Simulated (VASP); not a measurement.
VASP runs on Er (hcp) share one base input (PBE GGA, plane waves, VASP's PBE PAW potentials (set 64)) and change the settings named in each case.

File KPOINTS:
```
Automatic mesh
0
Gamma
11 11 6
0 0 0
```

### POSCAR
```
Er
1
    1.8269790000    -2.9919760000     0.0000000000
    1.8269790000     2.9919760000     0.0000000000
    0.0000000000     0.0000000000     5.7253630000
Er
2
Direct
  0.3333330000   0.6666670000   0.2500000000
  0.6931530000   0.3598190000   0.7500000000
```

### INCAR
```
SYSTEM = Er
PREC = Accurate
ENCUT = 400
EDIFF = 1E-6
NELM = 100
ALGO = Normal
LREAL = .FALSE.
LASPH = .TRUE.
ISMEAR = 1
SIGMA = 0.1
GGA = PE
LMAXMIX = 6
LWAVE = .FALSE.
LCHARG = .FALSE.
ISIF = 2
```

POTCAR, in this order: Er_3 (PBE.64 set). Program: vasp_std.

```tsv
change	E(σ→0) (eV/atom)	pressure (GPa)	largest force (eV/Å)	−TS (eV)	irreducible k-points
base run	-4.4799	-0.61	0.129	0.0013	244
KGAMMA = .TRUE., KSPACING = 0.5, KPOINTS file removed	-4.4508	-0.39	0.019	0.0017	26
KGAMMA = .TRUE., KSPACING = 0.2, KPOINTS file removed	-4.4799	-0.61	0.129	0.0013	244
KGAMMA = .TRUE., KSPACING = 0.16, KPOINTS file removed	-4.4770	-0.54	0.120	-0.0017	340
KGAMMA = .TRUE., KSPACING = 0.25, KPOINTS file removed	-4.4777	-0.57	0.120	-0.0004	123
KGAMMA = .TRUE., KSPACING = 0.6, KPOINTS file removed	-4.4514	0.34	0.100	-0.0065	20
```
 The 4f electrons are frozen in the core of the lanthanide potential, so the 4f levels and their magnetism are missing.

Left out are runs that ran out of time, are held back, or changed the cell or the kind of run, fixed moments of cells without a moment, rows past the twelfth, gaps on odd meshes, pressures of charged cells and columns that move by less than the noise.

The compound is Er in the hcp structure. The cell was not relaxed at this level, it is distorted from the ideal structure.
